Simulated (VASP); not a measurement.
# MgTl (P1) in VASP: a series of runs, part 2 of 2

VASP 6.6.1. Earlier steps stand in the parts before.

### Step 3. Single point, PBE

This run uses another cell than the first one, of 26.16 Å³/atom.

File INCAR:

```
PREC = Accurate
ENCUT = 520
EDIFF = 1E-6
ISMEAR = -1
SIGMA = 0.05
LREAL = F
LASPH = T
NELM = 120
ALGO = Normal
ISIF = 2
LWAVE = F
LCHARG = F
GGA = PE
NBANDS = 40
GGA_COMPAT = F
```

File KPOINTS:

```
regular mesh
0
Gamma
  2 2 4
```

File POSCAR:

```
MgTl
1.0
    7.2944450000     -0.0538470000      0.1175270000
   -0.0538470000      7.6683150000     -0.0180200000
    0.0587630000     -0.0090100000      3.7430070000
Mg Tl
4 4
Direct
    0.9860132068      1.0195288134      0.0752763046
   -0.0013141949      0.5020958174      0.0526806976
    0.5001858176      0.9913487969      0.0933788707
    0.5347988295      0.4984772841      0.0275829724
    0.2934227350      0.3533088481      0.5186021644
    0.2296784522      0.7622078129      0.4548400699
    0.7456604874      0.2490609963      0.4642168286
    0.7959206678      0.7062782580      0.5277713790
```

Potentials or basis: VASP PAW PBE potentials, release 64 (Mg, Tl_d).

Command:

```sh
> cat potpaw_PBE.64/Mg/POTCAR potpaw_PBE.64/Tl_d/POTCAR > POTCAR
> mpirun -np 1 vasp_std > vasp.out
```

OUTCAR:

```text
PREC = Accurate
   ENCUT = 520
   EDIFF = 1E-6
   ISMEAR = -1
   LREAL = F
   LASPH = T
   NELM = 120
   ISIF = 2
   GGA = PE

 ion  position               nearest neighbor table
   1  0.986  0.020  0.075-   7 2.86   6 3.06   8 3.22   7 3.43   8 3.45   6 3.50   3 3.55   5 3.79

   2  0.999  0.502  0.053-   8 2.77   8 2.96   6 3.02   7 3.05   5 3.05   5 3.11   4 3.39   6 3.40
                             7 3.48
   3  0.500  0.991  0.093-   6 2.93   7 3.01   7 3.51   5 3.53   8 3.53   1 3.55   6 3.59   8 3.70
                             5 3.87
   4  0.535  0.498  0.028-   5 2.73   5 2.85   7 3.00   8 3.06   8 3.13   7 3.21   6 3.39   2 3.39
                             6 3.76
   5  0.293  0.353  0.519-   4 2.73   4 2.85   2 3.05   2 3.11   6 3.19   7 3.41   3 3.53   1 3.79
                             3 3.87   7 4.08
   6  0.230  0.762  0.455-   3 2.93   2 3.02   1 3.06   5 3.19   8 3.19   4 3.39   2 3.40   1 3.50
                             3 3.59   4 3.76
   7  0.746  0.249  0.464-   1 2.86   4 3.00   3 3.01   2 3.05   4 3.21   5 3.41   1 3.43   2 3.48
                             3 3.51   8 3.53   5 4.08
   8  0.796  0.706  0.528-   2 2.77   2 2.96   4 3.06   4 3.13   6 3.19   1 3.22   1 3.45   7 3.53
                             3 3.53   3 3.70

  LATTYP: Found a triclinic cell.
 ALAT       =     7.2955904458
 B/A-ratio  =     0.5131153009
 C/A-ratio  =     1.0511178340
 COS(alpha) =     0.0048665793
 COS(beta)  =     0.0144391291
 COS(gamma) =     0.0318200179

  Lattice vectors:

 A1 = (   7.2944450000,  -0.0538470000,   0.1175270000)
 A2 = (   0.0587630000,  -0.0090100000,   3.7430070000)
 A3 = (   0.0538470000,  -7.6683150000,   0.0180200000)

Analysis of symmetry for initial positions (statically):
=====================================================================
 Subroutine PRICEL returns:
[... 142 lines left out ...]
     AMIX_MAG =   1.60;   BMIX_MAG =  1.00
  volume/ion in A,a.u.               =      26.16       176.56
  Fermi-wavevector in a.u.,A,eV,Ry     =   1.079442  2.039849 15.853431  1.165194
  Thomas-Fermi vector in A             =   2.215407
   LORBIT       =      0    0 simple, 1 ext, 2 COOP (PROOUT), +10 PAW based schemes
   GGA     = PE    functional components
   LHFCALC =     F    Hartree Fock is set to
   AEXX    =    0.0000 exact exchange contribution
   IVDW    =     0    specifies the selected vdW correction
   LEPSILON=     F    determine dielectric tensor
   LRPA    =     F    only Hartree local field effects (RPA)
 non-spin polarized calculation
  energy-cutoff  :      520.00
  volume of cell :      209.30
 maximum number of plane-waves:      5658
   NGX = 27   NGY = 29   NGZ = 13

 number of electron      60.0000003 magnetization

 Free energy of the ion-electron system (eV)
  ---------------------------------------------------
  ext. energy  EPLUGINS =         0.00000000
  ---------------------------------------------------
  free energy    TOTEN  =       -13.80546615 eV

  energy without entropy =      -13.76903134  energy(sigma->0) =      -13.78724874

 E-fermi :   4.8283     XC(G=0):  -9.3219

 val. band max:        4.8151773624   @ k =   0.5000   0.0000   0.5000
 cond. band min:       4.8406482443   @ k =   0.0000  -0.0000   0.5000
 fundamental gap:      0.0254708819
 Fermi energy:         4.8282963822

 k-point     1 :       0.0000    0.0000    0.0000
  band No.  band energies     occupation
      1      -7.0946      2.00000
      2      -7.0556      2.00000
      3      -7.0198      2.00000
      4      -6.9994      2.00000
      5      -6.9570      2.00000
      6      -6.8816      2.00000
[... 505 lines left out ...]
     39       7.6078      0.00000
     40       7.9260      0.00000

------------------------ aborting loop because EDIFF is reached ----------------------------------------

  FORCE on cell =-STRESS in cart. coord.  units (eV):
  Direction    XX          YY          ZZ          XY          YZ          ZX
  --------------------------------------------------------------------------------------
  -------------------------------------------------------------------------------------
  Total        3.8025621      2.2317599      2.2243952      0.3883337     -0.0233348     -1.3197531
  in kB       29.1077519     17.0836166     17.0272420      2.9726066     -0.1786227    -10.1024114
  external PRESSURE =      21.0728702 kB  Pullay stress =       0.0000000 kB

 VOLUME and BASIS-vectors are now :
 -----------------------------------------------------------------------------
  energy-cutoff  :      520.00
  volume of cell :      209.30
      direct lattice vectors                 reciprocal lattice vectors
     7.294445000 -0.053847000  0.117527000     0.137132343  0.000957891 -0.002150591
    -0.053847000  7.668315000 -0.018020000     0.000957891  0.130414174  0.000298889
     0.058763000 -0.009010000  3.743007000    -0.004301219  0.000597777  0.267233841

 POSITION                                       TOTAL-FORCE (eV/Angst)
 -----------------------------------------------------------------------------------
      7.19579      0.09598      0.39729         0.246889     -0.065891     -0.404729
      7.26092      3.79598      0.30551         0.334606     -0.635251     -0.544721
      3.60068      7.57420      0.39044         0.154633      0.005661     -0.327815
      3.87584      3.79343      0.15711         0.530214      0.707575     -0.305836
      2.15181      2.68881      1.96925        -0.681356     -0.790911      0.389928
      1.66106      5.82838      1.71573         0.289722      0.319391      0.262047
      5.45305      1.86554      1.82071        -0.071495     -0.141345      0.494197
      5.79878      5.36835      2.05627        -0.803213      0.600772      0.436929
 -----------------------------------------------------------------------------------
    total drift:                                0.000470      0.000133     -0.000951

  FREE ENERGIE OF THE ION-ELECTRON SYSTEM (eV)
  ---------------------------------------------------
  free  energy   TOTEN  =       -13.8054661470 eV

  energy  without entropy=      -13.7690313356  energy(sigma->0) =      -13.78724874
```

OSZICAR:

```text
N       E                     dE             d eps       ncg     rms          rms(c)
DAV:   1     0.293478374985E+03    0.29348E+03   -0.28504E+04   976   0.131E+03
DAV:   2    -0.555766847144E+01   -0.29904E+03   -0.29177E+03  1056   0.277E+02
DAV:   3    -0.141420304494E+02   -0.85844E+01   -0.84875E+01  1136   0.388E+01
DAV:   4    -0.142192652403E+02   -0.77235E-01   -0.77201E-01  1048   0.375E+00
DAV:   5    -0.142208859472E+02   -0.16207E-02   -0.16207E-02  1136   0.536E-01    0.578E+00
DAV:   6    -0.138902629615E+02    0.33062E+00   -0.46304E-01  1080   0.334E+00    0.371E+00
DAV:   7    -0.138103892306E+02    0.79874E-01   -0.20860E-01  1112   0.219E+00    0.150E+00
DAV:   8    -0.138058598534E+02    0.45294E-02   -0.29615E-02  1048   0.673E-01    0.162E-01
DAV:   9    -0.138055113461E+02    0.34851E-03   -0.24580E-03  1088   0.258E-01    0.727E-02
DAV:  10    -0.138054675177E+02    0.43828E-04   -0.31098E-04  1096   0.818E-02    0.161E-02
DAV:  11    -0.138054663083E+02    0.12093E-05   -0.24775E-05  1096   0.268E-02    0.753E-03
DAV:  12    -0.138054661470E+02    0.16131E-06   -0.37064E-06   888   0.899E-03
   1 F= -.13805466E+02 E0= -.13787249E+02  d E =-.364348E-01
```

It took 2.3 min on 1 thread of Intel Xeon 8259CL, shared host; peak memory 0.32 GiB.

What came out:

```yaml
Free_energy: -13.8055 eV
Pressure: 2.1 GPa
Largest_force: 1.114 eV/Å
Band_gap_on_the_k_mesh: zero (bands 30 and 31 overlap by 2.42 eV)
```

Forces on the atoms (eV/Å):
```
Mg   0.247 -0.066 -0.405
Mg   0.335 -0.635 -0.545
Mg   0.155  0.006 -0.328
Mg   0.530  0.708 -0.306
Tl  -0.681 -0.791  0.390
Tl   0.290  0.319  0.262
Tl  -0.071 -0.141  0.494
Tl  -0.803  0.601  0.437
```

Caveat: the k points lie up to 0.43 Å⁻¹ apart, too coarse for converged energies and pressures of a metal; spin-orbit coupling is left out, which moves the levels of the heavy elements; forces of over 1 eV/Å act on the atoms, so gaps and moduli don't describe the material at rest.

### Step 4. Single point, PBE

This run uses another cell than the first one, of 28.89 Å³/atom.

File INCAR:

```
SYSTEM = MgTl
PREC = Accurate
ENCUT = 520
EDIFF = 1E-6
ISMEAR = -1
SIGMA = 0.05
LREAL = .False.
LASPH = .True.
NELM = 120
ALGO = Normal
ISIF = 2
LWAVE = .False.
LCHARG = .False.
GGA = PE
NBANDS = 40
GGA_COMPAT = .False.
```

File KPOINTS:

```
regular mesh
0
Gamma
  2 2 4
  0 0 0
```

File POSCAR:

```
MgTl
1.0
    7.5398780000     -0.0556590000      0.1214810000
   -0.0556590000      7.9263270000     -0.0186260000
    0.0607400000     -0.0093130000      3.8689470000
Mg Tl
4 4
Direct
    0.9877403379      1.0273085448      0.0560309989
   -0.0039345843      0.4913026334      0.0369723287
    0.5000344080      0.9911526850      0.0873910989
    0.5499163122      0.5184240164      0.0189505781
    0.2927330085      0.3526563415      0.5190867382
    0.2310901688      0.7615959466      0.4538029136
    0.7465314757      0.2490978408      0.4668470016
    0.7927588146      0.7072979509      0.5270785560
```

Command:

```sh
> cat potpaw_PBE.64/Mg/POTCAR potpaw_PBE.64/Tl_d/POTCAR > POTCAR
> mpirun -np 1 vasp_std > vasp.out
```

Wall time 2.5 min (1 thread of Intel Xeon 8259CL, shared host); peak memory 0.35 GiB.

The run converged. Its results:

* Free energy: -14.0436 eV
* Pressure: -1.2 GPa
* Largest force: 0.499 eV/Å
* Band gap on the k mesh: zero (bands 30 and 31 overlap by 2.27 eV)

Forces on the atoms (eV/Å):
```
Mg   0.138 -0.165 -0.252
Mg   0.201 -0.269 -0.260
Mg   0.177  0.026 -0.226
Mg  -0.028  0.148 -0.052
Tl  -0.143 -0.253  0.186
Tl   0.034  0.144  0.104
Tl  -0.193 -0.052  0.310
Tl  -0.188  0.421  0.190
```

Stress tensor (GPa, compression positive):
```
-0.65  0.25 -0.85
 0.25 -1.33 -0.06
-0.85 -0.06 -1.50
```

Levels at points of the mesh, in eV from the Fermi level:
```csv
k point,band 27,band 28,band 29,band 30,band 31,band 32,band 33,band 34
"(0.00, 0.00, 0.00)",-1.97,-1.90,-0.79,1.96,2.13,2.18,2.66,3.59
"(0.50, 0.00, 0.00)",-1.55,-1.48,0.46,0.67,1.89,2.03,2.55,2.67
"(0.00, 0.50, 0.00)",-1.88,-1.73,0.10,0.32,1.38,1.91,2.45,3.23
"(0.50, 0.50, 0.00)",-1.57,-1.33,-0.82,-0.73,0.06,0.32,2.95,3.17
"(0.00, 0.00, 0.50)",-1.96,-1.93,-1.76,-1.06,-0.31,-0.05,0.13,0.59
"(0.50, 0.00, 0.50)",-1.66,-1.57,-1.31,-1.10,-0.16,0.20,0.40,0.54
"(0.00, 0.50, 0.50)",-1.76,-1.59,-1.13,-0.85,0.12,0.20,0.31,0.34
"(0.50, 0.50, 0.50)",-2.65,-2.19,0.00,0.35,0.46,0.52,1.20,1.21
```

Caveat: the k points lie up to 0.42 Å⁻¹ apart, too coarse for converged energies and pressures of a metal; spin-orbit coupling is left out, which moves the levels of the heavy elements.

### Step 5. Overview

```tsv
cell	gap on the mesh (eV)	pressure (GPa)	largest force (eV/Å)
a = 7.050, b = 7.411, c = 3.618 Å, angles 90.3, 88.2, 90.8°, 8 atoms, atomic positions A	none	8.2	2.73
a = 7.296, b = 7.669, c = 3.743 Å, angles 90.3, 88.2, 90.8°, 8 atoms, atomic positions B	none	2.1	1.11
a = 7.541, b = 7.927, c = 3.869 Å, angles 90.3, 88.2, 90.8°, 8 atoms, atomic positions C	none	-1.2	0.50
```

Alike in all rows: task single point; level PBE; potentials or basis VASP PAW PBE potentials, release 64 (Mg, Tl_d); no spin polarisation; k mesh 2 × 2 × 4; cutoff (eV) 520; smearing fermi-dirac 0.05 eV.

Caveats: all runs use coarse meshes; spin-orbit coupling is left out, which moves the levels of the heavy elements; forces of over 1 eV/Å act on the atoms, so gaps and moduli don't describe the material at rest (at least some runs).

Absolute energies hang on the potentials; compare differences alone.
